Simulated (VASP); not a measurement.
```
K
1.0
   -2.64000     2.64000     2.64000
    2.64000    -2.64000     2.64000
    2.64000     2.64000    -2.64000
K
1
Cartesian
  0.00000   0.00000   0.00000
```

The numbers are results of PBE GGA, VASP's PBE PAW potentials (set 64) (plane waves; VASP), not measurements. Run with 480 eV cut-off, 10×10×10 Γ-centred mesh, first-order Methfessel-Paxton smearing of 0.10 eV, potentials K_sv.

Each row applies one change to this cell, which was relaxed at other settings and keeps the small stress of the first row; at a fixed cut-off the stress holds a Pulay part, so it need not integrate to ΔE exactly. Stress is in GPa, positive when the cell is compressed.

```csv
change,ΔE (meV/atom),σxx,σyy,σzz,"largest shear component, with its sign (GPa)",largest force (eV/Å)
none,0.0,0.00,0.00,0.00,0.00,0.000
uniaxial strain of -0.5 % along y,0.0,0.02,0.01,0.02,0.00,0.000
isotropic strain of -4.0 %,…,…,…,…,…,…
isotropic strain of +2.0 %,…,…,…,…,…,…
biaxial strain of -0.5 % in the xz plane,0.1,0.03,0.04,0.03,0.00,0.000
biaxial strain of +3.0 % in the xz plane,2.0,-0.18,-0.22,-0.18,0.00,0.000
biaxial strain of +0.5 % in the xz plane,0.0,-0.03,-0.04,-0.03,0.00,0.000
isotropic strain of -1.5 %,2.1,0.18,0.18,0.18,0.00,0.000
```

**Question.** What belongs in the gaps?

**Answer.** 
- isotropic strain of -4.0 %, ΔE (meV/atom): 14.2
- isotropic strain of -4.0 %, σxx: 0.56
- isotropic strain of -4.0 %, σyy: 0.56
- isotropic strain of -4.0 %, σzz: 0.56
- isotropic strain of -4.0 %, largest shear component, with its sign (GPa): 0.00
- isotropic strain of -4.0 %, largest force (eV/Å): 0.000
- isotropic strain of +2.0 %, ΔE (meV/atom): 2.4
- isotropic strain of +2.0 %, σxx: -0.19
- isotropic strain of +2.0 %, σyy: -0.19
- isotropic strain of +2.0 %, σzz: -0.19
- isotropic strain of +2.0 %, largest shear component, with its sign (GPa): 0.00
- isotropic strain of +2.0 %, largest force (eV/Å): 0.000

Failed runs are left out, and for metals the shear rows, which the mesh's noise covers. The same noise spoils the small differences between σxx and σyy in the uniaxial and biaxial rows: they imply C11 < C12, which would make bcc K unstable, while the real crystal has C11 > C12. Only the overall size of the stress in those rows is meaningful, and their energies carry the same noise.

The compound is K in the bcc structure. The cell was not relaxed at this level.
